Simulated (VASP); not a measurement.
Computed with r2SCAN meta-GGA, VASP's PBE PAW potentials (set 64) (plane waves; VASP).

VASP ran on this input.

File KPOINTS_OPT:
```
k-points along high-symmetry lines
8
Line-mode
Reciprocal
  0.000000   0.000000   0.000000 ! GAMMA
  0.000000   0.500000   0.000000 ! X

  0.000000   0.500000   0.000000 ! X
  0.500000   0.500000   0.000000 ! M

  0.500000   0.500000   0.000000 ! M
  0.000000   0.000000   0.000000 ! GAMMA

  0.000000   0.000000   0.000000 ! GAMMA
  0.500000   0.500000   0.500000 ! R

  0.500000   0.500000   0.500000 ! R
  0.000000   0.500000   0.000000 ! X

  0.500000   0.500000   0.500000 ! R
  0.500000   0.500000   0.000000 ! M

  0.500000   0.500000   0.000000 ! M
  0.500000   0.000000   0.000000 ! X_1
```

### KPOINTS
```
Automatic mesh
0
Gamma
6 6 6
0 0 0
```

**POSCAR**
```
PtSb2
1
    6.5006738987     0.0000000000    -0.0000000000
   -0.0000000000     6.5006738987     0.0000000000
    0.0000000000     0.0000000000     6.5006738987
Sb Pt
8 4
Direct
  0.6248624328   0.8751375672   0.1248624328
  0.1248624328   0.6248624328   0.8751375672
  0.6248624328   0.6248624328   0.6248624328
  0.3751375672   0.3751375672   0.3751375672
  0.8751375672   0.1248624328   0.6248624328
  0.8751375672   0.3751375672   0.1248624328
  0.1248624328   0.8751375672   0.3751375672
  0.3751375672   0.1248624328   0.8751375672
  0.0000000000   0.5000000000   0.5000000000
  0.5000000000   0.0000000000   0.5000000000
  0.0000000000   0.0000000000   0.0000000000
  0.5000000000   0.5000000000   0.0000000000
```

**INCAR**
```
LORBIT = 11
ENCUT = 400
LMIXTAU = .True.
EDIFF = 1E-7   # SCF stop (eV)
NEDOS = 601
LASPH = .True.   # aspherical one-centre terms
LWAVE = .False.
ISMEAR = -5   # tetrahedra, Bloechl
ALGO = Normal   # blocked Davidson
ISIF = 2
SYSTEM = PtSb2
LREAL = .False.
NELM = 100   # most electronic steps
METAGGA = R2SCAN
LCHARG = .False.
LMAXMIX = 6
LEFG = .True.
PREC = Accurate
```

POTCAR, in this order: Sb Pt (PBE.64 set). Program: vasp_std.

Output

### OSZICAR
```
       N       E                     dE             d eps       ncg     rms          rms(c)
DAV:   1     0.899344077590E+02    0.89934E+02   -0.27779E+04  2312   0.119E+03
DAV:   2    -0.403706598081E+03   -0.49364E+03   -0.47163E+03  2696   0.242E+02
DAV:   3    -0.435310447265E+03   -0.31604E+02   -0.30742E+02  2808   0.654E+01
DAV:   4    -0.436065068187E+03   -0.75462E+00   -0.74960E+00  2736   0.102E+01
DAV:   5    -0.436087488105E+03   -0.22420E-01   -0.22412E-01  2816   0.179E+00    0.170E+01
DAV:   6    -0.423861711390E+03    0.12226E+02   -0.15079E+01  2656   0.225E+01    0.751E+00
DAV:   7    -0.416913368600E+03    0.69483E+01   -0.23227E+00  2536   0.959E+00    0.555E+00
DAV:   8    -0.417655332961E+03   -0.74196E+00   -0.16198E+00  2568   0.439E+00    0.185E+00
DAV:   9    -0.417830813508E+03   -0.17548E+00   -0.30823E-01  2568   0.279E+00    0.425E-01
DAV:  10    -0.418044124084E+03   -0.21331E+00   -0.32327E-01  2400   0.240E+00    0.342E-01
DAV:  11    -0.418087093633E+03   -0.42970E-01   -0.38039E-02  2600   0.882E-01    0.256E-01
DAV:  12    -0.418086505314E+03    0.58832E-03   -0.12705E-03  2592   0.185E-01    0.107E-01
DAV:  13    -0.418087025939E+03   -0.52062E-03   -0.93940E-04  2608   0.185E-01    0.357E-02
DAV:  14    -0.418087289130E+03   -0.26319E-03   -0.16529E-04  2520   0.759E-02    0.394E-02
DAV:  15    -0.418087262367E+03    0.26763E-04   -0.41613E-05  2640   0.306E-02    0.154E-02
DAV:  16    -0.418087287406E+03   -0.25039E-04   -0.97015E-06  2568   0.163E-02    0.375E-03
DAV:  17    -0.418087292654E+03   -0.52479E-05   -0.11813E-05  2536   0.166E-02    0.449E-03
DAV:  18    -0.418087294077E+03   -0.14225E-05   -0.53302E-07  2600   0.402E-03    0.182E-03
DAV:  19    -0.418087294052E+03    0.24446E-07   -0.29362E-07  1912   0.270E-03
   1 F= -.41808729E+03 E0= -.41808729E+03  d E =0.000000E+00
       N       E                     dE             ncg
       N       E                     dE             ncg
       N       E                     dE             ncg
```

OUTCAR:
```
------------------------ aborting loop because EDIFF is reached ----------------------------------------
  FORCE on cell =-STRESS in cart. coord.  units (eV):
  Direction    XX          YY          ZZ          XY          YZ          ZX
  --------------------------------------------------------------------------------------
  Total       -0.0540995     -0.0540995     -0.0540995     -0.0000000      0.0000000      0.0000000
  in kB       -0.3155213     -0.3155213     -0.3155213     -0.0000000      0.0000000      0.0000000
  external PRESSURE =      -0.3155213 kB  Pullay stress =       0.0000000 kB
  volume of cell :      274.71
      direct lattice vectors                 reciprocal lattice vectors
     6.500673899  0.000000000  0.000000000     0.153830205  0.000000000  0.000000000
     0.000000000  6.500673899  0.000000000     0.000000000  0.153830205  0.000000000
     0.000000000  0.000000000  6.500673899     0.000000000  0.000000000  0.153830205
 POSITION                                       TOTAL-FORCE (eV/Angst)
 -----------------------------------------------------------------------------------
      4.06203      5.68898      0.81169        -0.022193      0.022193     -0.022193
      0.81169      4.06203      5.68898        -0.022193     -0.022193      0.022193
      4.06203      4.06203      4.06203        -0.022193     -0.022193     -0.022193
      2.43865      2.43865      2.43865         0.022193      0.022193      0.022193
      5.68898      0.81169      4.06203         0.022193     -0.022193     -0.022193
      5.68898      2.43865      0.81169         0.022193      0.022193     -0.022193
      0.81169      5.68898      2.43865        -0.022193      0.022193      0.022193
      2.43865      0.81169      5.68898         0.022193     -0.022193      0.022193
      0.00000      3.25034      3.25034         0.000000      0.000000     -0.000000
      3.25034      0.00000      3.25034         0.000000      0.000000     -0.000000
      0.00000      0.00000      0.00000         0.000000      0.000000     -0.000000
      3.25034      3.25034      0.00000         0.000000      0.000000     -0.000000
 -----------------------------------------------------------------------------------
    total drift:                                0.000000     -0.000000     -0.000000
  FREE ENERGIE OF THE ION-ELECTRON SYSTEM (eV)
  ---------------------------------------------------
  free  energy   TOTEN  =      -418.0872940522 eV

  energy  without entropy=     -418.0872940522  energy(sigma->0) =     -418.08729405

 total charge

# of ion       s       p       d       tot
------------------------------------------
    1        1.128   1.217   0.062   2.406
    2        1.128   1.217   0.062   2.406
    3        1.128   1.217   0.062   2.406
    4        1.128   1.217   0.062   2.406
    5        1.128   1.217   0.062   2.406
    6        1.128   1.217   0.062   2.406
    7        1.128   1.217   0.062   2.406
    8        1.128   1.217   0.062   2.406
    9        0.685   0.689   8.041   9.415
   10        0.685   0.689   8.041   9.415
   11        0.685   0.689   8.041   9.415
   12        0.685   0.689   8.041   9.415
--------------------------------------------------
tot         11.760  12.488  32.660  56.908
```
(Selected blocks of OUTCAR.)

OUTCAR:
```
 val. band max:        8.8186104994   @ k =   0.3333   0.3333   0.0000

 cond. band min:       8.8448111684   @ k =   0.5000   0.5000   0.5000


 Fermi energy:         8.8254403417

 k-point     1 :       0.0000    0.0000    0.0000
  band No.  band energies     occupation
      1      -4.2517      2.00000
      2      -1.9449      2.00000
      3      -1.9449      2.00000
      4      -1.9449      2.00000
      5      -0.3584      2.00000
      6      -0.3584      2.00000
      7      -0.3584      2.00000
      8       1.3012      2.00000
      9       2.7263      2.00000
     10       2.7263      2.00000
     11       2.7263      2.00000
     12       3.3802      2.00000
     13       3.3802      2.00000
     14       3.3802      2.00000
     15       3.9086      2.00000
     16       3.9086      2.00000
     17       4.1691      2.00000
     18       4.1691      2.00000
     19       4.1691      2.00000
     20       4.8782      2.00000
     21       4.8782      2.00000
     22       4.8782      2.00000
     23       5.0657      2.00000
     24       5.0657      2.00000
     25       5.0657      2.00000
     26       5.2031      2.00000
     27       5.2031      2.00000
     28       5.3113      2.00000
     29       5.3113      2.00000
     30       5.3113      2.00000
     31       5.3297      2.00000
     32       5.5034      2.00000
     33       5.5034      2.00000
     34       6.3858      2.00000
     35       6.3858      2.00000
     36       6.3858      2.00000
     37       6.9126      2.00000
     38       8.3063      2.00000
     39       8.3063      2.00000
     40       8.3063      2.00000
     41       8.8753      0.00000
     42       8.8753      0.00000
     43       8.8753      0.00000
     44       9.9665      0.00000
     45      12.2656      0.00000
     46      12.2656      0.00000
     47      12.2656      0.00000
     48      13.4388      0.00000

 k-point     2 :       0.1667    0.0000    0.0000
  band No.  band energies     occupation
...
```

The band edges printed above leave a small gap, but only on the 6×6×6 mesh: with the bands along the high-symmetry lines counted too, it closes, and the compound is a metal at this level. Unless said otherwise, spin-orbit coupling is left out, though it shifts the bands of the heavy elements here.

The compound is PtSb2 in the pyrite structure. It was relaxed first.
